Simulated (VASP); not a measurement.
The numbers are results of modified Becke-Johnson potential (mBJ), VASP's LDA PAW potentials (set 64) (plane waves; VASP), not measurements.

Input for VASP

**POSCAR**
```
Si
1
    5.2692445166     0.0000000000     0.0000000000
    0.0000000000     3.8285099448     0.0000000000
    0.0000000000     0.0000000000     3.8535476051
Si
4
Direct
  0.0004287292   0.0000000000   0.0000000000
  0.2495712708   0.0000000000   0.5000000000
  0.5004287292   0.5000000000   0.5000000000
  0.7495712708   0.5000000000   0.0000000000
```

### KPOINTS
```
Automatic mesh
0
Gamma
4 6 6
```

File KPOINTS_OPT:
```
k-points along high-symmetry lines
15
Line-mode
Reciprocal
  0.000000   0.000000   0.000000 ! GAMMA
  0.500000   0.500000   0.000000 ! S

  0.000000   0.000000   0.000000 ! GAMMA
  0.000000   0.000000   0.500000 ! Z

  0.000000   0.000000   0.000000 ! GAMMA
  0.500000   0.000000   0.000000 ! X

  0.000000   0.000000   0.000000 ! GAMMA
  0.000000   0.500000   0.000000 ! Y

  0.000000   0.000000   0.000000 ! GAMMA
  0.500000   0.000000   0.500000 ! U

  0.000000   0.000000   0.000000 ! GAMMA
  0.000000   0.500000   0.500000 ! T

  0.500000   0.500000   0.000000 ! S
  0.500000   0.500000   0.500000 ! R

  0.000000   0.000000   0.500000 ! Z
  0.500000   0.500000   0.500000 ! R
```

INCAR:
```
SYSTEM = Si
PREC = Accurate
ENCUT = 400
EDIFF = 1E-6
NELM = 200
ALGO = Normal
LREAL = .FALSE.
LASPH = .TRUE.
ISMEAR = 0
SIGMA = 0.05
METAGGA = MBJ
LMIXTAU = .TRUE.
LWAVE = .FALSE.
LCHARG = .FALSE.
LORBIT = 11
ISIF = 0
```

POTCAR, in this order: Si (LDA.64 set). Program: vasp_std. Read from the step before: WAVECAR.

What VASP printed:

OSZICAR:
```
       N       E                     dE             d eps       ncg     rms          rms(c)
DAV:   1    -0.295311007123E+02   -0.29531E+02   -0.38826E+00  1152   0.204E+01    0.368E+00
DAV:   2    -0.294051852678E+02    0.12592E+00   -0.56602E-01  1168   0.640E+00    0.241E+00
DAV:   3    -0.289352316877E+02    0.46995E+00   -0.35595E-02  1396   0.155E+00    0.119E+00
DAV:   4    -0.284152187041E+02    0.52001E+00   -0.73960E-02  1164   0.193E+00    0.228E-01
DAV:   5    -0.283997389409E+02    0.15480E-01   -0.19514E-02  1160   0.103E+00    0.287E-01
DAV:   6    -0.282731438935E+02    0.12660E+00   -0.11425E-02  1180   0.778E-01    0.143E-01
DAV:   7    -0.283063063300E+02   -0.33162E-01   -0.19947E-02  1160   0.101E+00    0.131E-01
DAV:   8    -0.282440124120E+02    0.62294E-01   -0.15607E-03  1212   0.310E-01    0.252E-02
DAV:   9    -0.282524455051E+02   -0.84331E-02   -0.41803E-04  1296   0.166E-01    0.158E-02
DAV:  10    -0.282442857972E+02    0.81597E-02   -0.38990E-05  1248   0.441E-02    0.101E-02
DAV:  11    -0.282482777526E+02   -0.39920E-02   -0.34072E-05  1224   0.410E-02    0.367E-03
DAV:  12    -0.282468313526E+02    0.14464E-02   -0.26289E-06  1084   0.154E-02    0.175E-03
DAV:  13    -0.282473573386E+02   -0.52599E-03   -0.38138E-07   672   0.539E-03    0.779E-04
DAV:  14    -0.282472227405E+02    0.13460E-03   -0.18804E-07   632   0.400E-03    0.818E-04
DAV:  15    -0.282472126442E+02    0.10096E-04   -0.76561E-08   628   0.255E-03    0.868E-04
DAV:  16    -0.282474184205E+02   -0.20578E-03   -0.17266E-08   620   0.121E-03    0.382E-04
DAV:  17    -0.282475087521E+02   -0.90332E-04   -0.13216E-08   620   0.104E-03    0.308E-04
DAV:  18    -0.282476017044E+02   -0.92952E-04   -0.15724E-09   620   0.351E-04    0.120E-04
DAV:  19    -0.282476359328E+02   -0.34228E-04   -0.94018E-10   620   0.278E-04    0.618E-05
DAV:  20    -0.282476932797E+02   -0.57347E-04   -0.30129E-10   620   0.187E-04    0.537E-05
DAV:  21    -0.282476802019E+02    0.13078E-04   -0.14806E-10   608   0.107E-04    0.151E-05
DAV:  22    -0.282476849749E+02   -0.47730E-05   -0.25220E-11   608   0.367E-05    0.239E-05
DAV:  23    -0.282476758283E+02    0.91466E-05   -0.65833E-12   608   0.248E-05    0.421E-06
DAV:  24    -0.282476740260E+02    0.18023E-05   -0.55316E-12   608   0.203E-05    0.280E-06
DAV:  25    -0.282476694709E+02    0.45551E-05   -0.14189E-12   596   0.126E-05    0.921E-06
DAV:  26    -0.282476732206E+02   -0.37497E-05   -0.73890E-13   600   0.985E-06    0.142E-06
DAV:  27    -0.282476739837E+02   -0.76312E-06   -0.28327E-12   592   0.671E-06
   1 F= -.28247674E+02 E0= -.28247674E+02  d E =-.674992E-12
       N       E                     dE             ncg
       N       E                     dE             ncg
       N       E                     dE             ncg
```

### OUTCAR
```
------------------------ aborting loop because EDIFF is reached ----------------------------------------
  volume of cell :       77.74
      direct lattice vectors                 reciprocal lattice vectors
     5.269244517  0.000000000  0.000000000     0.189780527  0.000000000  0.000000000
     0.000000000  3.828509945  0.000000000     0.000000000  0.261198224  0.000000000
     0.000000000  0.000000000  3.853547605     0.000000000  0.000000000  0.259501141
 POSITION                                       TOTAL-FORCE (eV/Angst)
 -----------------------------------------------------------------------------------
      0.00226      0.00000      0.00000        -0.073179      0.000000     -0.000000
      1.31505      0.00000      1.92677         0.073179     -0.000000      0.000000
      2.63688      1.91425      1.92677        -0.073179     -0.000000     -0.000000
      3.94967      1.91425      0.00000         0.073179     -0.000000      0.000000
 -----------------------------------------------------------------------------------
    total drift:                               -0.000000     -0.000000      0.000000
  FREE ENERGIE OF THE ION-ELECTRON SYSTEM (eV)
  ---------------------------------------------------
  free  energy   TOTEN  =       -28.2476739837 eV

  energy  without entropy=      -28.2476739837  energy(sigma->0) =      -28.24767398

     CMBJ =    1.0000

     CMBJA=   -0.0120

     CMBJB=    1.0230

     CMBJE=    0.5000

    CMBJ =    1.1331

 total charge

# of ion       s       p       d       tot
------------------------------------------
    1        0.676   0.953   0.000   1.628
    2        0.676   0.953   0.000   1.628
    3        0.676   0.953   0.000   1.628
    4        0.676   0.953   0.000   1.628
--------------------------------------------------
tot          2.703   3.811   0.000   6.514
```
(Selected blocks of OUTCAR.)

OUTCAR:
```
 val. band max:        5.9224440920   @ k =   0.0000   0.0000   0.0000

 cond. band min:       6.8287666271   @ k =   0.2500   0.0000   0.0000


 Fermi energy:         6.1431597712

 k-point     1 :       0.0000    0.0000    0.0000
  band No.  band energies     occupation
      1      -6.2006      2.00000
      2      -1.8670      2.00000
      3      -1.8361      2.00000
      4       2.7706      2.00000
      5       2.8548      2.00000
      6       5.6600      2.00000
      7       5.7175      2.00000
      8       5.9224      2.00000
      9       6.9163      0.00000
     10       7.0108      0.00000
     11       8.9174      0.00000
     12       8.9932      0.00000

 k-point     2 :       0.2500    0.0000    0.0000
  band No.  band energies     occupation
      1      -5.9124      2.00000
      2      -3.6798      2.00000
      3       0.2890      2.00000
      4       3.0314      2.00000
      5       3.1140      2.00000
      6       4.7071      2.00000
      7       4.8962      2.00000
      8       4.9648      2.00000
      9       6.8288      0.00000
     10       7.9079      0.00000
     11       8.3154      0.00000
     12      10.1076      0.00000

 k-point     3 :       0.5000    0.0000    0.0000
  band No.  band energies     occupation
      1      -5.0595      2.00000
      2      -5.0595      2.00000
      3       2.5524      2.00000
      4       2.5524      2.00000
      5       3.7861      2.00000
      6       3.7861      2.00000
      7       3.8642      2.00000
      8       3.8642      2.00000
      9       7.3673      0.00000
     10       7.3673      0.00000
     11       9.6835      0.00000
     12       9.6835      0.00000

 k-point     4 :       0.0000    0.1667    0.0000
  band No.  band energies     occupation
      1      -5.9564      2.00000
      2      -2.0207      2.00000
      3      -1.6032      2.00000
      4       2.0038      2.00000
      5       2.9643      2.00000
      6       4.3044      2.00000
...
```

mBJ is a potential without an energy functional, so only the levels count. The band edges printed above are those of the 4×6×6 mesh. Along the KPOINTS_OPT lines the conduction band minimum lies lower, at 6.790 eV at (0.179, 0, 0) on Γ–X, and the gap is 0.868 eV.

The compound is Si in the diamond structure. This periodic cell, with no surfaces, models a (110) film held at a nominal in-plane strain of -2 % along [001] (the first lattice vector) and 0 % across it. Measured against a cubic cell, the compression along [001] is somewhat larger than the nominal value.
